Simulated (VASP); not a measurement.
Level of theory: PBE GGA with spin-orbit coupling, VASP's PBE PAW potentials (set 64) (plane waves; VASP).

VASP ran on this input.

INCAR:
```
! general
SYSTEM        = EuO
PREC          = Accurate
ENCUT         = 400
LREAL         = F
LASPH         = T

! electronic loop
EDIFF         = 1E-6
NELM          = 100
ALGO          = Normal
LMAXMIX       = 6

! smearing
ISMEAR        = -1
SIGMA         = 0.136

! functional
GGA           = PE
GGA_COMPAT    = F

! spin
LSORBIT       = T
LNONCOLLINEAR = T

! ions
ISIF          = 2

! output
LWAVE         = F
LCHARG        = F
LORBIT        = 11
```

File KPOINTS:
```
Automatic mesh
0
Gamma
9 9 9
0 0 0
```

**POSCAR**
```
EuO
1
    0.0000000000     2.5728260000     2.5728260000
    2.5728260000     0.0000000000     2.5728260000
    2.5728260000     2.5728260000     0.0000000000
Eu O
1 1
Direct
  0.0000000000   0.0000000000   0.0000000000
  0.5000000000   0.5000000000   0.5000000000
```

POTCAR, in this order: Eu O (PBE.64 set). Program: vasp_ncl. The INCAR's line for the spin-polarised start is left out here.

Output

**OSZICAR**
```
       N       E                     dE             d eps       ncg     rms          rms(c)
DAV:   1     0.172026781527E+03    0.17203E+03   -0.70032E+03 11740   0.401E+03
DAV:   2     0.191207519693E+02   -0.15291E+03   -0.12318E+03 10614   0.437E+02
DAV:   3    -0.166132196558E+02   -0.35734E+02   -0.34241E+02 11236   0.182E+02
DAV:   4    -0.210816486862E+02   -0.44684E+01   -0.44079E+01 15050   0.566E+01
DAV:   5    -0.216097563486E+02   -0.52811E+00   -0.52457E+00 15536   0.206E+01    0.429E+01
DAV:   6    -0.235332483007E+02   -0.19235E+01   -0.14010E+01 12164   0.680E+01    0.454E+01
DAV:   7    -0.225683096298E+02    0.96494E+00   -0.39059E+00 13482   0.570E+01    0.261E+01
DAV:   8    -0.226795160531E+02   -0.11121E+00   -0.10420E+00 14138   0.157E+01    0.164E+01
DAV:   9    -0.226685040727E+02    0.11012E-01   -0.12644E+00 10994   0.225E+01    0.131E+01
DAV:  10    -0.226247894003E+02    0.43715E-01   -0.41513E-01 10828   0.139E+01    0.665E+00
DAV:  11    -0.226254871596E+02   -0.69776E-03   -0.40041E-02 15944   0.268E+00    0.373E+00
DAV:  12    -0.226263589786E+02   -0.87182E-03   -0.10626E-02 14910   0.148E+00    0.258E+00
DAV:  13    -0.226262533778E+02    0.10560E-03   -0.21880E-03 15600   0.618E-01    0.145E+00
DAV:  14    -0.226262682534E+02   -0.14876E-04   -0.28300E-04 13754   0.152E-01    0.779E-01
DAV:  15    -0.226262884249E+02   -0.20172E-04   -0.17636E-04 13352   0.141E-01    0.132E-01
DAV:  16    -0.226262690494E+02    0.19376E-04   -0.18916E-04 11766   0.138E-01    0.408E-02
DAV:  17    -0.226262697402E+02   -0.69084E-06   -0.16702E-04 10592   0.989E-02    0.206E-02
DAV:  18    -0.226262698256E+02   -0.85398E-07   -0.15957E-04  9974   0.940E-02    0.165E-02
DAV:  19    -0.226262632996E+02    0.65260E-05   -0.78591E-05 10256   0.669E-02    0.134E-02
DAV:  20    -0.226262631707E+02    0.12882E-06   -0.90455E-06 12974   0.304E-02
   1 F= -.22626263E+02 E0= -.22575680E+02  d E =-.101167E+00  mag=    -0.0000    -0.0000     6.8755
```

**OUTCAR**
```
------------------------ aborting loop because EDIFF is reached ----------------------------------------
  FORCE on cell =-STRESS in cart. coord.  units (eV):
  Direction    XX          YY          ZZ          XY          YZ          ZX
  --------------------------------------------------------------------------------------
  Total       -1.7798882     -1.7798882     -1.7529951      0.0000001      0.0000000      0.0000000
  in kB      -83.7224770    -83.7224770    -82.4574758      0.0000057      0.0000000      0.0000000
  external PRESSURE =     -83.3008100 kB  Pullay stress =       0.0000000 kB
  volume of cell :       34.06
      direct lattice vectors                 reciprocal lattice vectors
     0.000000000  2.572826000  2.572826000    -0.194338832  0.194338832  0.194338832
     2.572826000  0.000000000  2.572826000     0.194338832 -0.194338832  0.194338832
     2.572826000  2.572826000  0.000000000     0.194338832  0.194338832 -0.194338832
  FREE ENERGIE OF THE ION-ELECTRON SYSTEM (eV)
  ---------------------------------------------------
  free  energy   TOTEN  =       -22.6262631707 eV

  energy  without entropy=      -22.5250960405  energy(sigma->0) =      -22.57567961

 total charge

# of ion       s       p       d       f       tot
--------------------------------------------------
    1        2.031   5.788   0.407   6.591  14.817
    2        1.581   3.404   0.000   0.000   4.985
--------------------------------------------------
tot          3.612   9.192   0.407   6.591  19.801

 magnetization (x)

# of ion       s       p       d       f       tot
--------------------------------------------------
    1        0.000   0.000   0.000   0.000   0.000
    2        0.000   0.000   0.000   0.000   0.000
--------------------------------------------------
tot          0.000   0.000   0.000   0.000   0.000

 magnetization (y)

# of ion       s       p       d       f       tot
--------------------------------------------------
    1        0.000   0.000   0.000   0.000   0.000
    2        0.000   0.000   0.000   0.000   0.000
--------------------------------------------------
tot          0.000   0.000   0.000   0.000   0.000

 magnetization (z)

# of ion       s       p       d       f       tot
--------------------------------------------------
    1       -0.011  -0.100   0.133   6.501   6.522
    2       -0.003  -0.084   0.000   0.000  -0.087
--------------------------------------------------
tot         -0.015  -0.184   0.133   6.501   6.435

 Ion:    1  E_soc:     -1.1360893

 Ion:    2  E_soc:     -0.0005512
```
(Selected blocks of OUTCAR.)

At this cut-off the stress carries a Pulay error, which pulls relaxed volumes low. The run starts ferromagnetic, with the Eu moment along z. With no U on the Eu 4f shell, PBE makes EuO a metal here, whereas the real compound is a ferromagnetic semiconductor.

The structure comes from a computed database's EuO entry; how it stands against other phases isn't given here. The cell was scaled and not relaxed at this level, so the large stress is no property of EuO at equilibrium. The run is one of a series of settings (GGA_COMPAT = .FALSE., ISPIN removed, LNONCOLLINEAR = .TRUE., LSORBIT = .TRUE., another spin-polarised start, program vasp_ncl against the base run), some of them coarse on purpose.
